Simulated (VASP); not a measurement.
Method: revPBE GGA, VASP's PBE PAW potentials (set 64) (plane waves; VASP).

VASP input:

**POSCAR**
```
IrO2
1
    4.5664421586    -0.0000000000     0.0000000000
   -0.0000000000     4.5664421586     0.0000000000
    0.0000000000     0.0000000000     3.1980954699
Ir O
2 4
Direct
  0.0000000000   0.0000000000   0.0000000000
  0.5000000000   0.5000000000   0.5000000000
  0.3082328543   0.3082328543   0.0000000000
  0.8082328543   0.1917671457   0.5000000000
  0.1917671457   0.8082328543   0.5000000000
  0.6917671457   0.6917671457   0.0000000000
```

KPOINTS:
```
k-points along high-symmetry lines
10
Line-mode
Reciprocal
  0.000000   0.000000   0.000000 ! GAMMA
  0.000000   0.500000   0.000000 ! X

  0.000000   0.500000   0.000000 ! X
  0.500000   0.500000   0.000000 ! M

  0.500000   0.500000   0.000000 ! M
  0.000000   0.000000   0.000000 ! GAMMA

  0.000000   0.000000   0.000000 ! GAMMA
  0.000000   0.000000   0.500000 ! Z

  0.000000   0.000000   0.500000 ! Z
  0.000000   0.500000   0.500000 ! R

  0.000000   0.500000   0.500000 ! R
  0.500000   0.500000   0.500000 ! A

  0.500000   0.500000   0.500000 ! A
  0.000000   0.000000   0.500000 ! Z

  0.000000   0.500000   0.000000 ! X
  0.000000   0.500000   0.500000 ! R

  0.500000   0.500000   0.000000 ! M
  0.500000   0.500000   0.500000 ! A
```

INCAR:
```
SYSTEM = IrO2
PREC = Accurate; ENCUT = 520; LREAL = .FALSE.
LASPH = .TRUE.; ICHARG = 11
EDIFF = 1E-7; NELM = 100; ALGO = Normal
LMAXMIX = 6
ISMEAR = 0; SIGMA = 0.05
GGA = RE
LWAVE = .FALSE.; LCHARG = .FALSE.; LORBIT = 11
```

POTCAR, in this order: Ir O (PBE.64 set). Program: vasp_std. Read from the step before: CHGCAR.

The resulting files:

OSZICAR:
```
       N       E                     dE             d eps       ncg     rms          rms(c)
DAV:   1     0.456233118521E+03    0.45623E+03   -0.21630E+04  4500   0.167E+03
DAV:   2     0.597720749617E+01   -0.45026E+03   -0.44091E+03  4802   0.464E+02
DAV:   3    -0.382308869162E+02   -0.44208E+02   -0.42504E+02  6069   0.145E+02
DAV:   4    -0.397939830707E+02   -0.15631E+01   -0.15441E+01  5326   0.287E+01
DAV:   5    -0.398485077367E+02   -0.54525E-01   -0.54465E-01  6466   0.470E+00
DAV:   6    -0.398494543812E+02   -0.94664E-03   -0.94651E-03  5695   0.554E-01
DAV:   7    -0.398494796827E+02   -0.25301E-04   -0.25300E-04  6742   0.769E-02
DAV:   8    -0.398494800746E+02   -0.39189E-06   -0.39254E-06  5365   0.757E-03
DAV:   9    -0.398494800886E+02   -0.13983E-07   -0.14157E-07  4563   0.119E-03
   1 F= -.39849480E+02 E0= -.39847963E+02  d E =-.303467E-02
```

### OUTCAR
```
 val. band max:        5.7860892893   @ k =   0.3333   0.5000   0.0000

 cond. band min:       5.8015795921   @ k =   0.3889   0.3889   0.5000



 k-point     1 :       0.0000    0.0000    0.0000
  band No.  band energies     occupation
      1     -15.1613      2.00000
      2     -14.0412      2.00000
      3     -13.0999      2.00000
      4     -13.0999      2.00000
      5      -3.6892      2.00000
      6      -3.4331      2.00000
      7      -1.8874      2.00000
      8      -1.8874      2.00000
      9      -1.7072      2.00000
     10       0.8153      2.00000
     11       1.0538      2.00000
     12       1.0538      2.00000
     13       2.3128      2.00000
     14       2.9697      2.00000
     15       2.9697      2.00000
     16       3.2124      2.00000
     17       3.3805      2.00000
     18       3.3805      2.00000
     19       3.4212      2.00000
     20       3.5714      2.00000
     21       3.5787      2.00000
     22       6.2702      0.00000
     23       6.8341      0.00000
     24       9.6439      0.00000
     25       9.7339      0.00000

 k-point     2 :       0.0000    0.0556    0.0000
  band No.  band energies     occupation
      1     -15.1502      2.00000
      2     -14.0398      2.00000
      3     -13.1145      2.00000
      4     -13.1062      2.00000
      5      -3.6593      2.00000
      6      -3.4107      2.00000
      7      -1.8849      2.00000
      8      -1.8834      2.00000
      9      -1.6876      2.00000
     10       0.8028      2.00000
     11       0.9984      2.00000
     12       1.0138      2.00000
     13       2.2423      2.00000
     14       2.8208      2.00000
     15       2.9045      2.00000
     16       3.2635      2.00000
     17       3.4089      2.00000
     18       3.4490      2.00000
     19       3.4922      2.00000
     20       3.5905      2.00000
     21       3.6424      2.00000
     22       6.3253      0.00000
     23       6.8115      0.00000
     24       9.6278      0.00000
...
```

The density is held fixed in this step, so its total energy and stress have no physical meaning. Unless said otherwise, spin-orbit coupling is left out, though it shifts the bands of the heavy elements here.

The compound is IrO2 in the rutile structure. It was relaxed first.
